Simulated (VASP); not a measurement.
# Mg16S15 (a cell with a defect) (V_S) in VASP: a series of runs, part 2 of 2

VASP 6.6.1. Earlier steps stand in the parts before.

## 3. Single point, r2SCANh

Input file POSCAR:

```
Mg16S15
1.0
   -5.6619532675      5.6619532675     -5.6619532675
    5.6619532675      5.6619532675      5.6619532675
    5.6619532675     -5.6619532675     -5.6619532675
Mg S
16 15
Direct
    0.0002417132     -0.0008379866      0.0049212373
    0.0002865302      0.2543966907      0.7498313716
    0.0016372222      0.4999271480      0.5056074158
    0.0017660563      0.7550889091      0.2505334909
    0.2554268455     -0.0007244525      0.7498798118
    0.2457997555      0.2447676626      0.4960536330
    0.1934921652      0.4997811545      0.2504141341
    0.2458152822      0.7453909138     -0.0046915741
    0.5009686722      0.0005319991      0.5057052202
    0.5009091257      0.1920730253      0.2505584594
    0.5010283977      0.4999462260     -0.0569876091
    0.5009504170      0.7550315083      0.7510977878
    0.7561009758      0.0006097779      0.2504320344
    0.7464280135      0.2448021473     -0.0046341685
    0.7560908786      0.4998926451      0.7511560576
    0.8085017356      0.8074661014      0.5579508697
    0.0009614664     -0.0001021500      0.2504838612
   -0.0019356526      0.2450410108     -0.0043310656
    0.0009422339      0.4998778495      0.7504551980
    0.0037713885      0.7479603194      0.4984986756
    0.2461648889     -0.0029002681     -0.0042676208
    0.2462240457      0.2451927114      0.7477908467
    0.2529533854      0.4998829919      0.5052248372
    0.2530380375      0.7546012259      0.2504867664
    0.5009383495     -0.0000810928      0.7505454810
    0.5009250945      0.2518447824      0.5053292058
    0.5009593178      0.7546828009      0.0024511339
    0.7489333731      0.0027086412      0.4984341920
    0.7556723190      0.2519471970      0.2504923144
    0.7558095028      0.5000017787      0.0025569282
    0.7489197109      0.7478546745      0.7531449113
```

Input file INCAR.step1:

```
SYSTEM = Mg16S15
PREC     = Accurate       ! precision mode
ENCUT    = 520            ! plane-wave cutoff, eV
EDIFF    = 1E-5           ! SCF threshold, eV
ISMEAR   = 0              ! smearing method
SIGMA    = 0.01           ! smearing width, eV
LREAL    = Auto         
LASPH    = .True.         ! aspherical terms in the spheres
NELM     = 80             ! most SCF steps
ALGO     = Normal         ! electronic algorithm
ISIF     = 2              ! what is computed and relaxed
LWAVE    = .True.         ! write WAVECAR
LCHARG   = .False.        ! write CHGCAR
GGA      = PE             ! functional
NELECT   = 120.0        
NBANDS   = 82             ! bands
LUSENCCL = .False.
```

Input file INCAR.step2:

```
SYSTEM = Mg16S15
PREC     = Accurate       ! precision mode
ENCUT    = 520            ! plane-wave cutoff, eV
EDIFF    = 1E-6           ! SCF threshold, eV
ISMEAR   = 0              ! smearing method
SIGMA    = 0.01           ! smearing width, eV
LREAL    = Auto         
LASPH    = .True.         ! aspherical terms in the spheres
NELM     = 80             ! most SCF steps
ALGO     = Normal         ! electronic algorithm
ISIF     = 2              ! what is computed and relaxed
LWAVE    = .False.        ! write WAVECAR
LCHARG   = .False.        ! write CHGCAR
METAGGA  = R2SCAN         ! meta-GGA
LHFCALC  = .True.         ! exact exchange
AEXX     = 0.1            ! exact-exchange fraction
LMIXTAU  = .True.       
PRECFOCK = Fast         
ISTART   = 1            
NELECT   = 120.0        
NBANDS   = 82             ! bands
LUSENCCL = .False.
```

Input file KPOINTS:

```
regular mesh
0
Gamma
  1 1 1
  0 0 0
```

Potentials or basis: VASP PAW PBE potentials, release 64 (Mg, S).

Started as:

```sh
$ cat potpaw_PBE.64/Mg/POTCAR potpaw_PBE.64/S/POTCAR > POTCAR
$ cp INCAR.step1 INCAR
$ mpirun -np 1 vasp_gam > vasp.out
$ cp INCAR.step2 INCAR
$ mpirun -np 1 vasp_gam > vasp.out
```

OUTCAR:

```text
SYSTEM = Mg16S15
   PREC = Accurate
   ENCUT = 520
   EDIFF = 1E-6
   ISMEAR = 0
   LREAL = Auto
   LASPH = .True.
   NELM = 80
   ISIF = 2
   METAGGA = R2SCAN
   LHFCALC = .True.
   AEXX = 0.1
   PRECFOCK = Fast
   ISTART = 1
   NELECT = 120.0

 ion  position               nearest neighbor table
   1  0.000  0.999  0.005-  17 2.40  21 2.45  18 2.45  31 2.47  16 3.60
   2  0.000  0.254  0.750-  19 2.40  22 2.45  18 2.45  28 2.47  16 3.60
   3  0.002  0.500  0.506-  19 2.40  29 2.45  20 2.45  23 2.47   7 3.60
   4  0.002  0.755  0.251-  17 2.40  20 2.45  30 2.45  24 2.47   7 3.60
   5  0.255  0.999  0.750-  25 2.40  21 2.45  22 2.45  20 2.47  16 3.60
   6  0.246  0.245  0.496-  17 2.40  23 2.45  26 2.45  22 2.47  11 3.60
   7  0.193  0.500  0.250-  18 2.37  23 2.37  24 2.37  14 3.60   3 3.60   4 3.60
   8  0.246  0.745  0.995-  19 2.40  27 2.45  24 2.45  21 2.47  10 3.59
   9  0.501  0.001  0.506-  25 2.40  28 2.45  24 2.45  26 2.47  10 3.59
  10  0.501  0.192  0.251-  26 2.37  21 2.37  29 2.37  13 3.59   9 3.59   8 3.59
  11  0.501  0.500  0.943-  30 2.37  22 2.37  27 2.37  15 3.60   6 3.60  12 3.60
  12  0.501  0.755  0.751-  25 2.40  23 2.45  31 2.45  27 2.47  11 3.60
  13  0.756  0.001  0.250-  17 2.40  27 2.45  28 2.45  29 2.47  10 3.59
[... 254 lines left out ...]
      1     -11.9259      2.00000
      2     -11.2888      2.00000
      3     -11.2887      2.00000
      4     -11.2885      2.00000
      5     -11.2848      2.00000
      6     -11.2846      2.00000
[... 64 lines left out ...]
     71       7.3084      0.00000
     72       7.4093      0.00000
 [bands above 72 left out]

------------------------ aborting loop because EDIFF is reached ----------------------------------------

  FORCE on cell =-STRESS in cart. coord.  units (eV):
  Direction    XX          YY          ZZ          XY          YZ          ZX
  --------------------------------------------------------------------------------------
  -------------------------------------------------------------------------------------
  Total       -8.6795281     -8.6686932     -8.6765542     -0.0108261     -0.0087954      0.0021222
  in kB      -19.1534876    -19.1295778    -19.1469248     -0.0238903     -0.0194092      0.0046831
  external PRESSURE =     -19.1433301 kB  Pullay stress =       0.0000000 kB

 VOLUME and BASIS-vectors are now :
 -----------------------------------------------------------------------------
  energy-cutoff  :      520.00
  volume of cell :      726.04
      direct lattice vectors                 reciprocal lattice vectors
    -5.661953268  5.661953268 -5.661953268     0.000000000  0.088308747 -0.088308747
     5.661953268  5.661953268  5.661953268     0.088308747  0.088308747  0.000000000
     5.661953268 -5.661953268 -5.661953268     0.088308747  0.000000000 -0.088308747

 POSITION                                       TOTAL-FORCE (eV/Angst)
 -----------------------------------------------------------------------------------
      5.68370      5.63071      5.62798         0.002779     -0.003291     -0.002291
      5.68427     -2.80351     -2.80675         0.001883      0.001135      0.002584
      5.68402     -0.02289     -0.04143         0.003176     -0.003443     -0.003727
      5.68379      2.86677      2.84677         0.003280      0.002964      0.003080
      8.45742      2.85828     -0.03415        -0.004453      0.003327     -0.003308
      2.80279     -0.03106     -2.81448        -0.003572     -0.003618      0.002778
[... 23 lines left out ...]
     -1.43389      7.09587     -1.46285        -0.001272     -0.001033      0.008079
      4.25824      4.21040     -4.27030        -0.001275      0.009152     -0.000405
 -----------------------------------------------------------------------------------
    total drift:                                0.009489     -0.006106      0.022208

  FREE ENERGIE OF THE ION-ELECTRON SYSTEM (eV)
  ---------------------------------------------------
  free  energy   TOTEN  =      -241.1709789467 eV

  energy  without entropy=     -241.1709789467  energy(sigma->0) =     -241.17097895
```

OSZICAR.step1:

```text
N       E                     dE             d eps       ncg     rms          rms(c)
DAV:   1     0.864038765150E+03    0.86404E+03   -0.51304E+04   164   0.126E+03
DAV:   2    -0.245516216076E+02   -0.88859E+03   -0.83671E+03   222   0.214E+02
DAV:   3    -0.137382077579E+03   -0.11283E+03   -0.11230E+03   192   0.820E+01
DAV:   4    -0.140792125766E+03   -0.34100E+01   -0.34024E+01   208   0.169E+01
DAV:   5    -0.140870824584E+03   -0.78699E-01   -0.78663E-01   200   0.277E+00    0.161E+01
DAV:   6    -0.133492460598E+03    0.73784E+01   -0.16114E+01   192   0.814E+00    0.129E+01
DAV:   7    -0.132566833094E+03    0.92563E+00   -0.44526E+00   192   0.431E+00    0.883E+00
DAV:   8    -0.132641428345E+03   -0.74595E-01   -0.36244E-01   192   0.181E+00    0.252E+00
DAV:   9    -0.132630109980E+03    0.11318E-01   -0.70365E-02   192   0.620E-01    0.734E-01
DAV:  10    -0.132636268686E+03   -0.61587E-02   -0.64925E-03   184   0.200E-01    0.349E-01
DAV:  11    -0.132647501282E+03   -0.11233E-01   -0.14062E-02   184   0.285E-01    0.264E-01
DAV:  12    -0.132648017297E+03   -0.51602E-03   -0.90906E-04   200   0.910E-02    0.174E-01
DAV:  13    -0.132648469636E+03   -0.45234E-03   -0.87589E-04   208   0.645E-02    0.665E-02
DAV:  14    -0.132648718600E+03   -0.24896E-03   -0.15597E-04   184   0.306E-02    0.432E-02
DAV:  15    -0.132648767846E+03   -0.49246E-04   -0.44896E-05   184   0.155E-02    0.321E-02
DAV:  16    -0.132648768418E+03   -0.57201E-06   -0.18063E-05   160   0.118E-02
   1 F= -.13264877E+03 E0= -.13264877E+03  d E =-.529869E-32
```

Run time: 4.9 min. Hardware: 1 × NVIDIA H100 80GB with 1 thread of AMD EPYC 7R13 (Zen 3), shared host; peak memory 1.7 GiB.

What came out:

| Item | Value |
| --- | --- |
| Free energy | -241.1710 eV |
| Largest force | 0.022 eV/Å |

Forces on the atoms (eV/Å):
```
Mg   0.003 -0.003 -0.002
Mg   0.002  0.001  0.003
Mg   0.003 -0.003 -0.004
Mg   0.003  0.003  0.003
Mg  -0.004  0.003 -0.003
Mg  -0.004 -0.004  0.003
Mg   0.013 -0.012  0.013
Mg  -0.003 -0.004  0.003
Mg   0.003 -0.002 -0.002
Mg  -0.010 -0.009 -0.009
Mg  -0.011  0.012  0.013
Mg   0.003  0.002  0.002
Mg  -0.003  0.003 -0.005
Mg  -0.003 -0.002  0.001
Mg  -0.004  0.004 -0.004
Mg   0.013  0.011 -0.012
S    0.001 -0.001  0.003
S    0.006  0.002 -0.001
S    0.003  0.000  0.005
S    0.008  0.000 -0.001
S    0.001  0.000 -0.008
S    0.001  0.008 -0.002
S    0.000  0.000  0.009
S   -0.002 -0.008 -0.002
S    0.001 -0.001  0.004
S   -0.008  0.000  0.000
S   -0.010  0.000 -0.001
S   -0.001  0.000 -0.010
S    0.000 -0.009 -0.002
S   -0.001 -0.001  0.008
S   -0.001  0.009  0.000
```

Caveat: the k points lie up to 0.78 Å⁻¹ apart; the cell carries a net charge on a neutralising background, which shifts energy and pressure; the cell is charged against a uniform background, so pressure and absolute levels hang on convention; the PAW data sets were made with another functional, which shifts forces and pressure a little.
